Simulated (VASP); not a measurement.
Level of theory: RPBE GGA, VASP's PBE PAW potentials (set 64) (plane waves; VASP 6.6.1).

VASP ran on this input.

File POSCAR:
```
Na2S
1
    0.0000000000     3.3131795938     3.3131795938
    3.3131795938    -0.0000000000     3.3131795938
    3.3131795938     3.3131795938     0.0000000000
Na S
2 1
Direct
  0.2500000000   0.2500000000   0.2500000000
  0.7500000000   0.7500000000   0.7500000000
  0.0000000000   1.0000000000   0.0000000000
```

**INCAR**
```
PREC  =  Accurate
SIGMA  =  0.05   ! width (eV)
NSW  =  60
EDIFF  =  1E-6
ISMEAR  =  0   ! Gaussian
NELM  =  100   ! most electronic steps
ENCUT  =  520   ! plane-wave cut-off (eV)
ALGO  =  Normal
LREAL  =  .FALSE.
LWAVE  =  .FALSE.
SYSTEM  =  Na2S
GGA  =  RP
IBRION  =  2   ! conjugate gradients
EDIFFG  =  -0.02
ISIF  =  3   ! ions, shape and volume
LASPH  =  .TRUE.   ! aspherical one-centre terms
LCHARG  =  .FALSE.
```

**KPOINTS**
```
K-points
0
Gamma
 5 5 5
```

POTCAR, in this order: Na_pv S (PBE.64 set). Program: vasp_std.

Energy and stress use the plane-wave basis of the starting cell.

### Question
Predict the energy per atom (σ→0), volume per atom, band gap (on the k-mesh).

### Answer

```json
{
  "energy per atom (σ→0)": "-3144 meV/atom",
  "band gap (on the k-mesh)": "2.51 eV",
  "volume_per_atom": "24.82 Å³/atom"
}
```

### OSZICAR
```
...
       N       E                     dE             d eps       ncg     rms          rms(c)
DAV:   1    -0.944286026285E+01   -0.10688E-01   -0.27020E-01   340   0.901E+00    0.719E-01
DAV:   2    -0.943473976481E+01    0.81205E-02   -0.13138E-02   340   0.136E+00    0.322E-01
DAV:   3    -0.943290076998E+01    0.18390E-02   -0.33004E-03   322   0.796E-01    0.147E-01
DAV:   4    -0.943269696709E+01    0.20380E-03   -0.11587E-04   304   0.888E-02    0.657E-02
DAV:   5    -0.943265819671E+01    0.38770E-04   -0.77891E-06   292   0.321E-02    0.248E-02
DAV:   6    -0.943265728512E+01    0.91160E-06   -0.79991E-07   206   0.156E-02
   3 F= -.94326573E+01 E0= -.94326573E+01  d E =-.313910E-02
```

The compound is Na2S in the antifluorite structure. This run relaxes it. Symmetry was kept, so distortions that lower it aren't found. The start is the result of an earlier pass.
